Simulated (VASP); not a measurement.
VASP runs on LiCl (rock salt) share one base input (PBE GGA, plane waves, VASP's PBE PAW potentials (set 64)) and change the settings named in each case.

KPOINTS:
```
Automatic mesh
0
Gamma
8 8 8
0 0 0
```

### POSCAR
```
LiCl
1.0
  0.0000000000   2.5700000000   2.5700000000
  2.5700000000   0.0000000000   2.5700000000
  2.5700000000   2.5700000000   0.0000000000
Li Cl
1 1
direct
  0.0000000000   0.0000000000   0.0000000000
  0.5000000000   0.5000000000   0.5000000000
```

**INCAR**
```
SYSTEM = LiCl
PREC = Accurate; ENCUT = 520; LREAL = .FALSE.
LASPH = .TRUE.
EDIFF = 1E-6; NELM = 100; ALGO = Normal
ISMEAR = 0; SIGMA = 0.05
GGA = PE
ISIF = 2
LWAVE = .FALSE.; LCHARG = .FALSE.
```

POTCAR, in this order: Li_sv Cl (PBE.64 set). Program: vasp_std.

```json
[
 {"change": "base run", "E(σ→0) (eV/atom)": "-3.6931", "gap on the mesh (eV)": "6.30", "−TS (eV)": "0.0000"},
 {"change": "NELECT = 9.5", "E(σ→0) (eV/atom)": "___", "gap on the mesh (eV)": "0.00", "−TS (eV)": "-0.0049"},
 {"change": "NELECT = 9.9", "E(σ→0) (eV/atom)": "___", "gap on the mesh (eV)": "0.00", "−TS (eV)": "-0.0017"},
 {"change": "NELECT = 9.98", "E(σ→0) (eV/atom)": "-3.6984", "gap on the mesh (eV)": "0.00", "−TS (eV)": "-0.0010"},
 {"change": "NELECT = 10.02", "E(σ→0) (eV/atom)": "-3.6213", "gap on the mesh (eV)": "0.00", "−TS (eV)": "-0.0006"},
 {"change": "NELECT = 10.1", "E(σ→0) (eV/atom)": "-3.3280", "gap on the mesh (eV)": "0.00", "−TS (eV)": "-0.0003"},
 {"change": "NELECT = 10.5", "E(σ→0) (eV/atom)": "-1.8062", "gap on the mesh (eV)": "0.00", "−TS (eV)": "-0.0034"}
]
```

Task: What belongs in the gaps?

Result: 
- NELECT = 9.9, E(σ→0) (eV/atom): -3.7164
- NELECT = 9.5, E(σ→0) (eV/atom): -3.7331

Charged cells carry a uniform compensating background. Their total energies depend on the arbitrary zero of the average potential, so the fall on removing electrons doesn't mean that the charged crystal is more stable. A gap of 0.00 here means a partly filled band, not that the gap between the bands has closed. −TS is per cell and depends on which few mesh points lie near the Fermi level, so its trend with charge isn't converged on this mesh.

Left out are runs that ran out of time, are held back, or changed the cell or the kind of run, fixed moments of cells without a moment, rows past the twelfth, gaps on odd meshes, pressures of charged cells and columns that move by less than the noise.

The compound is LiCl in the rock salt structure. The cell was not relaxed at this level.
